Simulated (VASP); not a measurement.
Given:

```
Fe2O3
1.0
    4.76648    -2.45986     0.02302
    4.76648     2.45986     0.02302
    3.47739     0.00000     4.08393
Fe O
4 6
Direct
  0.85476   0.85476   0.85476
  0.35476   0.35476   0.35476
  0.14524   0.14524   0.14524
  0.64524   0.64524   0.64524
  0.44075   0.05925   0.75000
  0.05925   0.75000   0.44075
  0.55925   0.94075   0.25000
  0.25000   0.55925   0.94075
  0.94075   0.25000   0.55925
  0.75000   0.44075   0.05925
```
Starting moments (μB, in the order of the record's atoms Fe Fe Fe Fe O O O O O O): 3.3 -3.3 3.3 -3.3 0.0 0.0 0.0 0.0 0.0 0.0.

Method: PBEsol GGA, VASP's PBE PAW potentials (set 64) (plane waves; VASP). Numerical set-up: 520 eV cut-off, 6×6×6 Γ-centred mesh, tetrahedra with Blöchl corrections, potentials Fe O.

The cores are frozen, which limits the accuracy of field gradients.

**Question.** Give the principal components of the electric field gradient (V/Å²) and the asymmetry η at each nucleus.

**Answer.** 
| atom | Vxx | Vyy | Vzz | η |
|---|---|---|---|---|
| Fe1 | -14.8 | -14.8 | 29.6 | 0.00 |
| Fe2 | -14.8 | -14.8 | 29.6 | 0.00 |
| Fe3 | -14.8 | -14.8 | 29.6 | 0.00 |
| Fe4 | -14.8 | -14.8 | 29.6 | 0.00 |
| O5 | 26.9 | 12.1 | -39.0 | 0.38 |
| O6 | 26.9 | 12.1 | -39.0 | 0.38 |
| O7 | 26.9 | 12.1 | -39.0 | 0.38 |
| O8 | 26.9 | 12.1 | -39.0 | 0.38 |
| O9 | 26.9 | 12.1 | -39.0 | 0.38 |
| O10 | 26.9 | 12.1 | -39.0 | 0.38 |

The compound is Fe2O3 in the corundum structure. It was relaxed first, which changed the volume by -5 %.
